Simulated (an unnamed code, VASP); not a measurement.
# MoRu6 ((10-13) twin boundary in hcp Ru with 13 % Mo, 7 of 9 solute atoms at the boundaries): VASP beside the unnamed code, part 2 of 2

One calculation is typed for both programs; each brings its own data sets. How far apart do they land? Of the first pair: The structure shown is the start of the unnamed-code relaxation below; VASP solves that cell, so the two are compared at the walk's first step.

VASP 6.6.1 and the unnamed code.

So far: The starting structure; the unnamed code: relaxation, PBE.

### Step 3. VASP: single point, PBE, start cell, pair 1

Level of this step: PBE; plane waves and PAW (Mo_sv, Ru_pv) (VASP).

The same cell, functional, mesh and smearing now go to VASP, with its own data sets.

Lines of VASP's logs that name or quote its potential files are left out.

Contents of INCAR:

```
SYSTEM = MoRu6
PREC = Accurate
ENCUT = 400
EDIFF = 1E-06
NELM = 120
ISMEAR = -1
SIGMA = 0.1
LREAL = Auto
ALGO = Normal
GGA = PE
NBANDS = 568
LASPH = .TRUE.
LORBIT = 11
LWAVE = .FALSE.
LCHARG = .FALSE.
ISIF = 2
GGA_COMPAT = .FALSE.
KPAR = 4
```

Contents of POSCAR:

```
MoRu6
1.0
    9.2355600000      0.0000000000      0.0000000000
    2.4124000000      4.8874100000      0.0000000000
    0.0000000000      0.0000000000     22.2965500000
Mo Ru
10 60
Direct
    0.2517861072      0.0602364033      0.9976521031
    0.5086082762      0.1224165765      0.0551520302
    0.4354166142      0.1730159737      0.4993283714
    0.9763842683      0.7684233572      0.1723315939
    0.7085160911      0.9692659302      0.3347603105
    0.4099990456      0.6938439787      0.3800498283
    0.1869155288      0.6123488719      0.4437906313
    0.4335362533      0.6756134640      0.5007815110
    0.9354203154      0.7963727209      0.9477206115
    0.6610163201      0.7524639840      0.5638316242
    0.9434519273      0.2941026024      0.0512186863
    0.1962867744      0.3519655605      0.1009618080
    0.7307687197      0.2079015266      0.1147083293
    0.4336761496      0.4261971064      0.1586388926
    0.9780204466      0.2672581183      0.1702819494
    0.6790936759      0.4906688819      0.2156701373
    0.2237810995      0.3320163440      0.2229986253
    0.9228555261      0.0618937229      0.2709477475
    0.4629424011      0.4067184869      0.2796979802
    0.1637777820      0.1287184828      0.3241981383
    0.7037278853      0.4718450058      0.3352088103
    0.4086773076      0.1952977139      0.3802381983
    0.9509752969      0.0395915219      0.3935003397
    0.6567605321      0.2603833114      0.4387584626
    0.1935756445      0.1047589623      0.4415122519
    0.8950858322      0.3264305634      0.5001491262
    0.9394440087      0.2936115448      0.9472810816
    0.4910715242      0.1300279698      0.9391587488
    0.1866943740      0.3586357600      0.8970087301
    0.7252073710      0.2075127726      0.8842982435
    0.4292010400      0.4268313892      0.8395603804
    0.9728569406      0.2692428096      0.8285407384
    0.6739350247      0.4940858246      0.7836279604
    0.2165989142      0.3358015800      0.7760707374
    0.9201261185      0.0584563194      0.7286418751
    0.4610830293      0.4028104865      0.7206585772
    0.1609089276      0.1272657706      0.6761898141
    0.7034708028      0.4694715606      0.6648607071
    0.4044910785      0.1949089600      0.6196788292
    0.9482879432      0.0389776998      0.6058381229
    0.6589957741      0.2553908921      0.5623112096
    0.1925228595      0.1040223759      0.5569112710
    0.2527871751      0.5600103122      0.9999215125
    0.9459819306      0.7913393802      0.0539007156
    0.4901780025      0.6362674709      0.0582511644
    0.1946491270      0.8574889359      0.1001679632
    0.7308552180      0.6982021152      0.1145109894
    0.4342098226      0.9254390362      0.1584415526
    0.6758440211      0.9949850739      0.2148000475
    0.2203151679      0.8364143790      0.2238193801
    0.9232733015      0.5556930972      0.2711002375
    0.4649494924      0.8998221962      0.2787292204
    0.1623006905      0.6289016064      0.3243820232
    0.9527252971      0.5335136606      0.3935003397
    0.6595882366      0.7544077538      0.4380991678
    0.8910355466      0.8325268394      0.5010506110
    0.4862401909      0.6340986330      0.9399615636
    0.1870915866      0.8591462554      0.8969997601
    0.7243260245      0.7029694664      0.8847691683
    0.4302260562      0.9256845650      0.8395020754
    0.9723129744      0.7699988337      0.8293121582
    0.6747725021      0.9919159637      0.7847312701
    0.2151459013      0.8382967666      0.7758420025
    0.9178766444      0.5607673594      0.7279422153
    0.4618149301      0.9030345316      0.7205195423
    0.1602902034      0.6299246431      0.6767100740
    0.7027065938      0.9739309778      0.6645916072
    0.4045392340      0.6962583454      0.6198582292
    0.9498168685      0.5363577028      0.6066678477
    0.1897399797      0.6070904630      0.5581581007
```

Contents of KPOINTS:

```
Automatic mesh
0
Gamma
2 3 1
0 0 0
```

The projector-augmented-wave data sets are Mo_sv and Ru_pv (PBE family, release 64).

Run with:

```
mpirun -np 8 vasp_std
```

Numbers of over 12 decimals in the logs are rounded to 6 here.

What it wrote:

```text
[banner, memory and clock lines left out]
running    8 mpi-ranks, on    1 nodes
[...]
|                                                                             |
|           W    W    AA    RRRRR   N    N  II  N    N   GGGG   !!!           |
|           W    W   A  A   R    R  NN   N  II  NN   N  G    G  !!!           |
|           W    W  A    A  R    R  N N  N  II  N N  N  G       !!!           |
|           W WW W  AAAAAA  RRRRR   N  N N  II  N  N N  G  GGG   !            |
|           WW  WW  A    A  R   R   N   NN  II  N   NN  G    G                |
|           W    W  A    A  R    R  N    N  II  N    N   GGGG   !!!           |
|                                                                             |
|     For optimal performance we recommend to set                             |
|       NCORE = 2 up to number-of-cores-per-socket                            |
|     NCORE specifies how many cores store one orbital (NPAR=cpu/NCORE).      |
|     This setting can greatly improve the performance of VASP for DFT.       |
[...]
|                                                                             |
|        The reciprocal lattice is simple monoclinic,                         |
|        whereas your k-lattice is base centered orthorhombic.                |
|                                                                             |
|     Results are often still useful ...                                      |
|                                                                             |

 POSCAR, INCAR and KPOINTS ok, starting setup
[...]
entering main loop
       N       E                     dE             d eps       ncg     rms          rms(c)
DAV:   1     0.119814077372E+05    0.11981E+05   -0.51112E+05  4720   0.158E+03
DAV:   2    -0.418596172121E+02   -0.12023E+05   -0.11713E+05  4648   0.554E+02
DAV:   3    -0.666240667777E+03   -0.62438E+03   -0.58564E+03  6112   0.116E+02
DAV:   4    -0.703635301966E+03   -0.37395E+02   -0.36261E+02  5640   0.205E+01
[...]
DAV:  34    -0.658037732933E+03    0.53534E-06   -0.12118E-05  5256   0.876E-03    0.172E-02
DAV:  35    -0.658037731364E+03    0.15695E-05   -0.48098E-06  4368   0.594E-03    0.838E-03
DAV:  36    -0.658037730412E+03    0.95152E-06   -0.15437E-06  3024   0.428E-03
   1 F= -.65803773E+03 E0= -.65702181E+03  d E =-.203184E+01
```

Hardware: 8 MPI ranks of AMD EPYC 9R45 (Zen 5), shared host.

OUTCAR, selected parts (step 3):

```text
 POSITION                                       TOTAL-FORCE (eV/Angst)
 -----------------------------------------------------------------------------------
      2.47070      0.29440     22.24420         0.005276     -0.009322      0.000542
      4.99260      0.59830      1.22970         0.017630      0.000130      0.001105
      4.43870      0.84560     11.13330         0.011454     -0.067257     -0.068626
     10.87120      3.75560      3.84240        -0.078898      0.045789      0.054684
      8.88180      4.73720      7.46400        -0.127746      0.057564      0.047276
      5.46040      3.39110      8.47380         0.412611     -0.090037     -0.576492
      3.20350      2.99280      9.89500        -0.612641      0.206857      0.398400
      5.63380      3.30200     11.16570        -0.002800     -0.024973      0.748126
     10.56030      3.89220     21.13090        -0.013826      0.013948     -0.056879
      7.92010      3.67760     12.57150         0.029098     -0.015402      0.037525
      9.42280      1.43740      1.14200        -0.009596     -0.001794      0.111062
      2.66190      1.72020      2.25110         0.015399     -0.007111      0.001695
      7.25060      1.01610      2.55760        -0.014898      0.004641     -0.009086
      5.03340      2.08300      3.53710        -0.000562      0.053077     -0.056097
[...]
-----------------------------------------------------------------------------------
    total drift:                               -0.030230     -0.006736      0.003807

  FREE ENERGIE OF THE ION-ELECTRON SYSTEM (eV)
  ---------------------------------------------------
  free  energy   TOTEN  =      -658.0377304122 eV

  energy  without entropy=     -656.0058909949  energy(sigma->0) =     -657.02181070
```

The run ends at a pressure of -1.02 GPa, with forces up to 0.76 eV/Å.

### Step 4. Comparison

Known differences besides the potentials themselves: the data sets hold 1100 valence electrons in the unnamed code (on its default PAW (the set named soft_2) files) and 980 in VASP; the cutoff is 420 eV in the unnamed code and 400 eV in VASP (PREC = Accurate, projectors in real space). Total energies have different zeros and are not compared.

Forces on 10 of the 70 atoms, those with the largest forces and the largest differences (eV/Å; atoms numbered as in POSCAR):

```
atom         unnamed x, y, z           VASP x, y, z
 Mo6   0.406, -0.090, -0.567  0.413, -0.090, -0.576
 Mo7    -0.598, 0.204, 0.397   -0.613, 0.207, 0.398
 Mo8   -0.003, -0.024, 0.742  -0.003, -0.025, 0.748
Ru11   -0.007, -0.002, 0.047  -0.010, -0.002, 0.111
Ru21   0.189, -0.071, -0.118  0.200, -0.077, -0.117
Ru22    0.299, -0.090, 0.022   0.299, -0.091, 0.012
Ru25    -0.249, 0.084, 0.063   -0.263, 0.096, 0.062
Ru27  -0.007, -0.001, -0.015  -0.011, 0.000, -0.076
Ru44   0.023, -0.005, -0.005   0.025, -0.006, 0.059
Ru49   0.198, -0.107, -0.092  0.191, -0.105, -0.095
```

The forces differ by 9.6 meV/Å r.m.s., which is 9.1 % of the r.m.s. force of 0.106 eV/Å (both taken over all components).

### Step 5. The unnamed code: relaxation, PBE

This run makes the geometry at which the two programs are then compared.

The structure compared here is the end of the unnamed-code relaxation.

This is the run of step 2 again, met here at its other cell.

### Step 6. VASP: single point, PBE, relaxed atoms in a fixed cell, pair 2

The same cell, functional, mesh and smearing now go to VASP, with its own data sets.

INCAR is that of step 3.

Contents of POSCAR:

```
MoRu6
1.0
    9.2355600000      0.0000000000      0.0000000000
    2.4124000000      4.8874100000      0.0000000000
    0.0000000000      0.0000000000     22.2965500000
Mo Ru
10 60
Direct
    0.2521200000      0.0597900000      0.9974700000
    0.5088400000      0.1234700000      0.0548200000
    0.4347000000      0.1714000000      0.4987100000
    0.9762100000      0.7697600000      0.1720700000
    0.7065000000      0.9720700000      0.3350800000
    0.4137600000      0.6933200000      0.3781000000
    0.1793600000      0.6193800000      0.4462900000
    0.4324300000      0.6741600000      0.5030100000
    0.9354000000      0.7958300000      0.9476300000
    0.6607600000      0.7519200000      0.5642200000
    0.9438200000      0.2947200000      0.0512700000
    0.1968300000      0.3522900000      0.1006000000
    0.7309200000      0.2087700000      0.1143000000
    0.4335700000      0.4278000000      0.1579900000
    0.9784800000      0.2677900000      0.1698800000
    0.6791300000      0.4921900000      0.2155100000
    0.2240200000      0.3331700000      0.2224400000
    0.9230400000      0.0618000000      0.2702600000
    0.4633500000      0.4055300000      0.2787300000
    0.1626500000      0.1314000000      0.3235900000
    0.7056500000      0.4720000000      0.3345600000
    0.4097800000      0.1977600000      0.3802300000
    0.9512500000      0.0408700000      0.3930100000
    0.6566300000      0.2610200000      0.4388200000
    0.1929700000      0.1031000000      0.4409700000
    0.8959900000      0.3259100000      0.5005600000
    0.9395500000      0.2927700000      0.9473300000
    0.4913700000      0.1292700000      0.9391100000
    0.1866300000      0.3581600000      0.8969600000
    0.7253400000      0.2066200000      0.8843800000
    0.4293200000      0.4258400000      0.8397100000
    0.9727800000      0.2685000000      0.8287500000
    0.6738800000      0.4931100000      0.7838300000
    0.2167400000      0.3347000000      0.7762500000
    0.9201600000      0.0576700000      0.7288600000
    0.4611100000      0.4015700000      0.7208900000
    0.1610300000      0.1265100000      0.6764900000
    0.7035400000      0.4682400000      0.6652700000
    0.4047400000      0.1929000000      0.6197700000
    0.9482100000      0.0384400000      0.6063500000
    0.6592400000      0.2540700000      0.5624900000
    0.1927000000      0.1016200000      0.5570000000
    0.2527200000      0.5600800000      0.9996800000
    0.9465300000      0.7918700000      0.0536500000
    0.4905300000      0.6367000000      0.0579100000
    0.1950900000      0.8579300000      0.0998900000
    0.7307600000      0.6995500000      0.1139700000
    0.4343700000      0.9256300000      0.1579600000
    0.6781900000      0.9942300000      0.2139200000
    0.2206400000      0.8368200000      0.2236000000
    0.9225700000      0.5582600000      0.2704600000
    0.4649300000      0.9031800000      0.2781400000
    0.1619400000      0.6313800000      0.3246000000
    0.9525400000      0.5349000000      0.3930400000
    0.6606200000      0.7553300000      0.4384200000
    0.8902200000      0.8311600000      0.5024200000
    0.4863700000      0.6333500000      0.9398500000
    0.1870500000      0.8586500000      0.8969600000
    0.7244800000      0.7021500000      0.8848400000
    0.4303100000      0.9248300000      0.8396200000
    0.9722300000      0.7693100000      0.8294000000
    0.6749200000      0.9910900000      0.7849700000
    0.2151700000      0.8376200000      0.7760700000
    0.9178000000      0.5597400000      0.7282700000
    0.4618600000      0.9021200000      0.7208300000
    0.1603400000      0.6287500000      0.6772800000
    0.7024400000      0.9731100000      0.6648600000
    0.4044300000      0.6951900000      0.6203000000
    0.9491200000      0.5355300000      0.6073100000
    0.1889200000      0.6055900000      0.5591800000
```

KPOINTS is that of step 3.

Run with:

```
mpirun -np 8 vasp_std
```

What it wrote:

```text
[banner, memory and clock lines left out]
running    8 mpi-ranks, on    1 nodes
[...]
[... a notice as in an earlier step ...]

 LDA part: xc-table for (Slater+PW92), standard interpolation
 [... a notice as in an earlier step ...]

 POSCAR, INCAR and KPOINTS ok, starting setup
[...]
entering main loop
       N       E                     dE             d eps       ncg     rms          rms(c)
DAV:   1     0.119793787031E+05    0.11979E+05   -0.51113E+05  4728   0.158E+03
DAV:   2    -0.423765141283E+02   -0.12022E+05   -0.11710E+05  4656   0.553E+02
DAV:   3    -0.666638978722E+03   -0.62426E+03   -0.58629E+03  6112   0.116E+02
DAV:   4    -0.703613662191E+03   -0.36975E+02   -0.35853E+02  5656   0.205E+01
[...]
DAV:  33    -0.658134057384E+03    0.56452E-05   -0.26721E-05  5440   0.151E-02    0.231E-02
DAV:  34    -0.658134054997E+03    0.23870E-05   -0.72689E-06  4712   0.761E-03    0.151E-02
DAV:  35    -0.658134054120E+03    0.87713E-06   -0.38244E-06  4040   0.546E-03
   1 F= -.65813405E+03 E0= -.65712028E+03  d E =-.202755E+01
```

OUTCAR, selected parts (step 6):

```text
 POSITION                                       TOTAL-FORCE (eV/Angst)
 -----------------------------------------------------------------------------------
      2.47271      0.29222     22.24014        -0.005249      0.002282      0.001099
      4.99728      0.60345      1.22230         0.005373      0.002986     -0.001231
      4.42818      0.83770     11.11951        -0.007365     -0.000009      0.005319
     10.87282      3.76213      3.83657         0.000961     -0.001844     -0.003079
      8.86994      4.75090      7.47113         0.000648     -0.001380      0.005442
      5.49387      3.38854      8.43033         0.005283     -0.006602     -0.000402
      3.15068      3.02716      9.95073        -0.006187      0.035095      0.041486
      5.62008      3.29490     11.21539         0.004292     -0.003446      0.011379
     10.55880      3.88955     21.12888        -0.003618     -0.001015     -0.039793
      7.91642      3.67494     12.58016         0.006343     -0.002872      0.011363
      9.42769      1.44042      1.14314         0.000865      0.008276      0.074438
      2.66770      1.72179      2.24303         0.002185     -0.000789      0.002420
      7.25409      1.02034      2.54850         0.001364     -0.007108      0.001519
      5.03629      2.09083      3.52263        -0.001634      0.003671      0.004018
[...]
-----------------------------------------------------------------------------------
    total drift:                               -0.022581     -0.011730      0.005042

  FREE ENERGIE OF THE ION-ELECTRON SYSTEM (eV)
  ---------------------------------------------------
  free  energy   TOTEN  =      -658.1340541195 eV

  energy  without entropy=     -656.1065044284  energy(sigma->0) =     -657.12027927
```

The run ends at a pressure of -1.04 GPa, with forces up to 0.075 eV/Å.

### Step 7. Differences

What differs besides the data sets and the points named for the pairs above, as far as they apply: the data sets hold 1100 valence electrons in the unnamed code (on its default PAW (the set named soft_2) files) and 980 in VASP. Total energies have different zeros and are not compared.

The largest component of a force difference here is 65 meV/Å.

### Step 8. Outcome

```yaml
r_m_s_force_difference_single_point_pbe_start_cell_pair_1: 9.6 meV/Å
r_m_s_force_difference_single_point_pbe_relaxed_atoms_in_a_fixed_cell_pair_2: 9.6 meV/Å
```

What this shows: The r.m.s. force difference is 9.6 meV/Å (single point, PBE, relaxed atoms in a fixed cell, pair 2), within the 12 meV/Å picked in this series as the mark of a large difference. The data sets hold unlike numbers of valence electrons (1100 in the unnamed code and 980 in VASP), so part of the differences may come from the potentials. How closely two codes agree says nothing of how well the functional describes the real material.

[Lines on the potential files, build, host, timing and source positions are cut from VASP's logs without a mark.]

[Logs are printed without paths, hosts, clocks, repeated set-up lines and the standing remarks that a program may print on its own settings, such as how far it seeks lower states.]

[Hosts, paths, dates, database ids (printed as entryN), source tags and the programs' standing remarks are cut or masked in the printed files.]

[VASP runs that did not converge can be left out without a line of their own.]
